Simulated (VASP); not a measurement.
# LiTmH4 (I4mm) in VASP: relaxation of cell and atoms with PBE

Aim: the relaxation of cell and atoms of LiTmH4 with PBE.

All numbers are computed with VASP 6.6.1; they aren't measurements. Logs are shortened: lines on timing, memory, paths and dates and some standing lists are left out, and cuts for length are marked.

## (1) The cell of the first run

It takes space group I4mm (No. 107, tetragonal). Conventional cell: a = 4.817 Å, b = 4.817 Å, c = 6.773 Å, α = 90.00°, β = 90.00°, γ = 90.00°. Within 1.8 Å of Li (site symmetry 4mm) lie 4 H at 1.31 Å. Within 3.6 Å of Tm (site symmetry 4mm) lie 5 Li at 2.67 to 3.48 Å and 16 H at 2.69 to 3.50 Å. Within 1.4 Å of H (site symmetry m) lie 2 H at 1.05 Å and 1 Li at 1.31 Å.

The cell was built from a structure type or drawn by symmetry, and may not be a known phase.

## (2) Relaxation of cell and atoms, PBE

Input file INCAR:

```
SYSTEM = LiTmH4
  ALGO = Normal
  EDIFF = 1E-7
  EDIFFG = -0.08
  ENCUT = 750
  GGA = PE
  GGA_COMPAT = .FALSE.
  IBRION = 2
  ISIF = 3
  ISMEAR = 0
  LASPH = .TRUE.
  LCHARG = .FALSE.
  LMAXMIX = 6
  LREAL = .FALSE.
  LWAVE = .FALSE.
  NELM = 200
  NELMIN = 4
  NSW = 36
  PREC = Accurate
  SIGMA = 0.15
```

Input file KPOINTS:

```
k-points
0
G
  4 4 4
  0 0 0
```

Input file POSCAR:

```
LiTmH4
1.0
   -2.4086984700      2.4086984700      3.3864621200
    2.4086984700     -2.4086984700      3.3864621200
    2.4086984700      2.4086984700     -3.3864621200
Li Tm H
1 1 4
Direct
    0.3044257700      0.3044257700      0.0000000000
    0.9106856900      0.9106856900      0.0000000000
    0.3552350100      0.3552350100      0.7823839700
    0.5728510400      0.5728510400      0.2176160300
    0.3552350100      0.5728510400      0.0000000000
    0.5728510400      0.3552350100      0.0000000000
```

Potentials or basis: VASP PAW PBE potentials, release 64 (Li_sv, Tm_3, H), 4f in core.

Command:

```
> cat potpaw_PBE.64/Li_sv/POTCAR potpaw_PBE.64/Tm_3/POTCAR potpaw_PBE.64/H/POTCAR > POTCAR
> mpirun -np 1 vasp_std > vasp.out
```

OUTCAR:

```text
SYSTEM = LiTmH4
   EDIFF = 1E-7
   EDIFFG = -0.08
   ENCUT = 750
   GGA = PE
   IBRION = 2
   ISIF = 3
   ISMEAR = 0
   LASPH = .TRUE.
   LREAL = .FALSE.
   NELM = 200
   NELMIN = 4
   NSW = 36
   PREC = Accurate

 ion  position               nearest neighbor table
   1  0.304  0.304  0.000-   3 1.31   4 1.31   5 1.31   6 1.31   2 2.67
   2  0.911  0.911  0.000-   1 2.67
   3  0.355  0.355  0.782-   1 1.31
   4  0.573  0.573  0.218-   1 1.31
   5  0.355  0.573  0.000-   1 1.31
   6  0.573  0.355  0.000-   1 1.31

  LATTYP: Found a body centered tetragonal cell.
 ALAT       =     4.8173969400
 C/A-ratio  =     1.4059302823

  Lattice vectors:

 A1 = (  -2.4086984700,   2.4086984700,   3.3864621200)
 A2 = (   2.4086984700,  -2.4086984700,   3.3864621200)
 A3 = (   2.4086984700,   2.4086984700,  -3.3864621200)

Analysis of symmetry for initial positions (statically):
=====================================================================
 Subroutine PRICEL returns:
 Original cell was already a primitive cell.

 Routine SETGRP: Setting up the symmetry group for a
 body centered tetragonal supercell.

 Subroutine GETGRP returns: Found  8 space group operations
 (whereof  8 operations were pure point group operations)
 out of a pool of 16 trial point group operations.

The static configuration has the point symmetry C_4v.

Analysis of symmetry for dynamics (positions and initial velocities):
=====================================================================
 Subroutine PRICEL returns:
 Original cell was already a primitive cell.

 Routine SETGRP: Setting up the symmetry group for a
 body centered tetragonal supercell.

 Subroutine GETGRP returns: Found  8 space group operations
 (whereof  8 operations were pure point group operations)
 out of a pool of 16 trial point group operations.

The dynamic configuration has the point symmetry C_4v.

 Subroutine INISYM returns: Found  8 space group operations
 (whereof  8 operations are pure point group operations),
 and found     1 'primitive' translations

----------------------------------------------------------------------------------------

                                     Primitive cell

  volume of cell :      78.5907

  direct lattice vectors                    reciprocal lattice vectors
    -2.408698470  2.408698470  3.386462120     0.000000000  0.207580985  0.147646713
     2.408698470 -2.408698470  3.386462120     0.207580985  0.000000000  0.147646713
     2.408698470  2.408698470 -3.386462120     0.207580985  0.207580985  0.000000000

  length of vectors
     4.803309518  4.803309518  4.803309518     0.254734012  0.254734012  0.293563844

  position of ions in fractional coordinates (direct lattice)
     0.304425770  0.304425770  0.000000000
     0.910685690  0.910685690  0.000000000
     0.355235010  0.355235010  0.782383970
     0.572851040  0.572851040  0.217616030
     0.355235010  0.572851040  0.000000000
     0.572851040  0.355235010  0.000000000

  ion indices of the primitive-cell ions
   primitive index   ion index
                 1           1
                 2           2
                 3           3
                 4           4
                 5           5
                 6           6

----------------------------------------------------------------------------------------

 KPOINTS: k-points

Automatic generation of k-mesh.
 Grid dimensions read from file:
 generate k-points for:    4    4    4

 Generating k-lattice:

  Cartesian coordinates                     Fractional coordinates (reciprocal lattice)
     0.000000000  0.051895246  0.036911678     0.250000000  0.000000000 -0.000000000
     0.051895246  0.000000000  0.036911678     0.000000000  0.250000000 -0.000000000
     0.051895246  0.051895246  0.000000000     0.000000000  0.000000000  0.250000000

  Length of vectors
     0.063683503  0.063683503  0.073390961

  Shift w.r.t. Gamma in fractional coordinates (k-lattice)
     0.000000000  0.000000000  0.000000000

 Subroutine IBZKPT returns following result:
 ===========================================

 Found     13 irreducible k-points:

 Following reciprocal coordinates:
            Coordinates               Weight
  0.000000  0.000000  0.000000      1.000000
  0.250000  0.000000 -0.000000      8.000000
  0.500000  0.000000 -0.000000      4.000000
  0.250000  0.250000 -0.000000      8.000000
  0.500000  0.250000 -0.000000     16.000000
 -0.250000  0.250000  0.000000      4.000000
  0.500000  0.500000 -0.000000      2.000000
  0.250000  0.250000  0.250000      2.000000
 -0.250000  0.250000  0.250000      4.000000
  0.500000  0.500000  0.250000      4.000000
 -0.250000  0.500000  0.250000      8.000000
 -0.250000 -0.250000  0.250000      2.000000
  0.500000  0.500000  0.500000      1.000000
   k-points           NKPTS =     13   k-points in BZ     NKDIM =     13   number of bands    NBANDS=     12
   number of dos      NEDOS =    301   number of ions     NIONS =      6
   total plane-waves  NPLWV = 110592
   dimension x,y,z NGX =    48 NGY =   48 NGZ =   48
   dimension x,y,z NGXF=    96 NGYF=   96 NGZF=   96
   ions per type =               1   1   4
   NGX,Y,Z   is equivalent  to a cutoff of  16.61, 16.61, 16.61 a.u.
   NGXF,Y,Z  is equivalent  to a cutoff of  33.23, 33.23, 33.23 a.u.
 SYSTEM =  LiTmH4
   PREC   = accura    normal or accurate (medium, high low for compatibility)
   ISTART =      0    job   : 0-new  1-cont  2-samecut
   ICHARG =      2    charge: 1-file 2-atom 10-const
   ISPIN  =      1    spin polarized calculation?
   LNONCOLLINEAR =      F non collinear calculations
   LSORBIT =      F    spin-orbit coupling
   LASPH  =      T    aspherical Exc in radial PAW
   ENCUT  =  750.0 eV  55.12 Ry    7.42 a.u.  10.73 10.73 10.73*2*pi/ulx,y,z
   NELM   =    200;   NELMIN=  4; NELMDL= -5     # of ELM steps
   EDIFF  = 0.1E-06   stopping-criterion for ELM
   LREAL  =      F    real-space projection
   EDIFFG = -.8E-01   stopping-criterion for IOM
   NSW    =     36    number of steps for IOM
   IBRION =      2    ionic relax: 0-MD 1-quasi-New 2-CG
   NFREE  =      1    steps in history (QN), initial steepest desc. (CG)
   ISIF   =      3    stress and relaxation
   ISYM   =      2    0-nonsym 1-usesym 2-fastsym
   POTIM  = 0.5000    time-step for ionic-motion
   TEBEG  =    0.0;   TEEND  =   0.0 temperature during run
   PSTRESS=    0.0 pullay stress
   NELECT =      16.0000    total number of electrons
   NUPDOWN=      -1.0000    fix difference up-down
   EMIN   =  10.00;   EMAX   =-10.00  energy-range for DOS
   EFERMI =   0.00;   METHOD = LEGACY
   ISMEAR =     0;   SIGMA  =   0.15  broadening in eV -4-tet -1-fermi 0-gaus
   EFERMI_NEDOS =   21; number of points for ismear=-14 and -15
   IALGO  =     38    algorithm
   IMIX   =      4    mixing-type and parameters
     AMIX     =   0.40;   BMIX     =  1.00
     AMIX_MAG =   1.60;   BMIX_MAG =  1.00
  volume/ion in A,a.u.               =      13.10        88.39
  Fermi-wavevector in a.u.,A,eV,Ry     =   0.963070  1.819938 12.619452  0.927504
  Thomas-Fermi vector in A             =   2.092583
   LORBIT       =      0    0 simple, 1 ext, 2 COOP (PROOUT), +10 PAW based schemes
   GGA     = PE    functional components
   LHFCALC =     F    Hartree Fock is set to
   AEXX    =    0.0000 exact exchange contribution
   IVDW    =     0    specifies the selected vdW correction
   LEPSILON=     F    determine dielectric tensor
   LRPA    =     F    only Hartree local field effects (RPA)
 conjugate gradient relaxation of ions
 non-spin polarized calculation
 Gauss-broadening in eV      SIGMA  =   0.15
  energy-cutoff  :      750.00
  volume of cell :       78.59
 maximum number of plane-waves:      3696
 NGX is ok and might be reduce to    48
   NGX = 21   NGY = 21   NGZ = 21

--------------------------------------- Ionic step        1  -------------------------------------------

 number of electron      15.9999999 magnetization

 Free energy of the ion-electron system (eV)
  ---------------------------------------------------
  ext. energy  EPLUGINS =         0.00000000
  ---------------------------------------------------
  free energy    TOTEN  =       -14.43882428 eV

  energy without entropy =      -14.42103211  energy(sigma->0) =      -14.42992820

------------------------ aborting loop because EDIFF is reached ----------------------------------------

  FORCE on cell =-STRESS in cart. coord.  units (eV):
  Direction    XX          YY          ZZ          XY          YZ          ZX
  --------------------------------------------------------------------------------------
  -------------------------------------------------------------------------------------
  Total       -0.3937446     -0.3937446      8.8724138      0.0000000      0.0000000     -0.0000000
  in kB       -8.0270161     -8.0270161    180.8761419      0.0000000      0.0000000     -0.0000000
  external PRESSURE =      54.9407032 kB  Pullay stress =       0.0000000 kB
[... 496 lines left out ...]
 k-point    13 :       0.5000    0.5000    0.5000
  band No.  band energies     occupation
      1     -43.8485      2.00000
      2     -22.9535      2.00000
      3     -22.7118      2.00000
      4     -22.7118      2.00000
      5      -4.6823      2.00000
      6      -0.8433      2.00000
      7      -0.8433      2.00000
      8       2.0949      2.00000
      9       2.3257      1.99553
     10       4.4967      0.00000
     11       5.2960      0.00000
     12       6.1945      0.00000

[... ionic steps 4 to 29 ...]

--------------------------------------- Ionic step       30  -------------------------------------------

 number of electron      16.0000001 magnetization

------------------------ aborting loop because EDIFF is reached ----------------------------------------

  FORCE on cell =-STRESS in cart. coord.  units (eV):
  Direction    XX          YY          ZZ          XY          YZ          ZX
  --------------------------------------------------------------------------------------
  -------------------------------------------------------------------------------------
  Total        0.3878633      0.3878633      0.0945264      0.0000000      0.0000000      0.0000000
  in kB        9.9494765      9.9494765      2.4247916      0.0000000      0.0000000      0.0000000
  external PRESSURE =       7.4412482 kB  Pullay stress =       0.0000000 kB
[... 65 lines left out ...]
  energy  without entropy=      -21.2675937062  energy(sigma->0) =      -21.26773609

--------------------------------------- Ionic step       32  -------------------------------------------

 number of electron      16.0000001 magnetization

 Free energy of the ion-electron system (eV)
  ---------------------------------------------------
  ext. energy  EPLUGINS =         0.00000000
  ---------------------------------------------------
  free energy    TOTEN  =       -21.27375634 eV

  energy without entropy =      -21.27361479  energy(sigma->0) =      -21.27368556

 E-fermi :   1.3177     XC(G=0):  -8.7802

 val. band max:        0.9810562763   @ k =  -0.2500   0.5000   0.2500
 cond. band min:       1.6269496932   @ k =   0.5000   0.5000   0.5000
 fundamental gap:      0.6458934170
 Fermi energy:         1.3177384729

 k-point     1 :       0.0000    0.0000    0.0000
  band No.  band energies     occupation
      1     -45.0911      2.00000
      2     -24.1079      2.00000
      3     -24.0802      2.00000
      4     -24.0802      2.00000
      5      -6.0369      2.00000
      6      -1.8559      2.00000
      7      -1.8559      2.00000
      8      -0.7582      2.00000
      9       4.2964      0.00000
     10       4.4165      0.00000
     11       6.2486      0.00000
     12       6.3359      0.00000
[... 211 lines left out ...]
  FREE ENERGIE OF THE ION-ELECTRON SYSTEM (eV)
  ---------------------------------------------------
  free  energy   TOTEN  =       -21.2737563405 eV

  energy  without entropy=      -21.2736147867  energy(sigma->0) =      -21.27368556

 reached required accuracy - stopping structural energy minimisation
```

Wall time 9.7 min (1 thread of AMD EPYC 9R45 (Zen 5), shared host); peak memory 0.36 GiB.

What came out:

```yaml
Free_energy: -21.2738 eV
Relaxed_volume: 10.54 Å³/atom
Relaxed_cell: a = 4.368 Å, b = 4.368 Å, c = 4.368 Å, α = 113.62°, β = 113.62°, γ = 101.46°
Space_group_after_relaxing_to_0.1_Å: I4/mmm (No. 139)
Energy_gained_by_relaxing: 1139.2 meV/atom
Ionic_steps: 32
Pressure_after_relaxing: 0.0 GPa
Largest_force_after_relaxing: 0.046 eV/Å
Band_gap_on_the_k_mesh: 0.65 eV (least direct gap 0.68 eV)
```

Forces in eV/Å, atoms in the order of the input:
```
Li   0.000  0.000 -0.015
Tm   0.000  0.000  0.021
H   -0.033 -0.033 -0.002
H    0.033  0.033 -0.002
H    0.033 -0.033 -0.002
H   -0.033  0.033 -0.002
```

Stress tensor (GPa, compression positive):
```
 0.04  0.00  0.00
 0.00  0.04  0.00
 0.00  0.00 -0.22
```

Step by step:
```csv
step,energy change (eV),largest force (eV/Å),pressure (GPa),volume (Å³)
1,0.0000,5.5537,5.49,78.59
2,-2.0261,1.6681,-4.52,83.66
3,-2.0303,1.7343,-4.66,83.83
4,-2.5826,0.9788,-5.01,79.41
5,-3.1084,0.2309,-3.27,71.69
6,-3.1515,0.1738,-1.79,68.89
7,-3.1833,0.1566,-0.71,66.76
8,-3.1933,0.2702,0.27,65.04
9,-3.2238,0.4581,0.14,64.27
10,-3.3572,1.4048,0.57,61.89
11,-3.9272,3.2516,2.62,56.67
12,-1.1290,4.5087,44.17,44.34
13,-3.7899,3.9906,5.63,55.04
14,-3.7751,3.4773,14.08,49.92
15,-3.9074,4.2293,9.60,52.01
16,-3.8926,4.0954,10.82,51.37
17,-3.8774,3.9948,11.46,51.05
18,-4.0357,3.6586,10.85,51.46
19,-4.4560,2.6462,9.10,52.67
20,-5.0607,1.5149,6.22,55.16
21,-5.5467,1.8247,4.00,60.33
22,-5.5674,2.2239,3.74,61.47
23,-5.9353,1.2488,0.38,63.80
24,-6.3828,0.4811,-5.14,70.50
25,-6.6367,0.3070,-3.84,68.56
26,-6.7602,0.3668,-2.19,66.57
27,-6.7683,0.4280,-1.56,65.89
28,-6.7896,0.3575,-0.84,64.78
29,-6.8095,0.2460,1.09,62.23
30,-6.8221,0.1415,0.74,62.46
31,-6.8291,0.0947,0.28,62.80
32,-6.8349,0.0462,-0.05,63.23
```

Final structure:
```
CELL_PARAMETERS angstrom
-2.39117 2.39117 2.76473
2.39117 -2.39117 2.76473
2.39117 2.39117 -2.76473
ATOMIC_POSITIONS crystal
Li 0.26434 0.26434 0.00000
Tm 0.76265 0.76265 0.00000
H 0.26292 0.26292 0.50369
H 0.75923 0.75923 0.49631
H 0.26292 0.75923 0.00000
H 0.75923 0.26292 0.00000
```

Levels at points of the mesh, in eV from the valence-band top:
```
           k point  band 6  band 7  band 8  band 9  band 10  band 11
(0.00, 0.00, 0.00)   -2.84   -2.84   -1.74    3.32     3.44     5.27
(0.50, 0.00, 0.00)   -3.79   -2.92   -0.56    1.41     3.43     3.64
(0.50, 0.50, 0.00)   -3.66   -3.45   -1.65    2.71     3.72     3.98
(0.50, 0.50, 0.50)   -2.63   -2.63   -0.04    0.65     1.47     2.77
```

Caveat: the electronic state changed during the relaxation; the volume moved by over 15 % at a fixed basis, so the end points are rough; spin-orbit coupling is left out, which moves the levels of the heavy elements; the 4f electrons are frozen in the core, so they carry no moment and show no levels; the relaxation stopped at a loose force limit of 0.08 eV/Å, so its end isn't a converged minimum. Spin polarisation is off, so any magnetic state and its effect on volume and gap are missing.
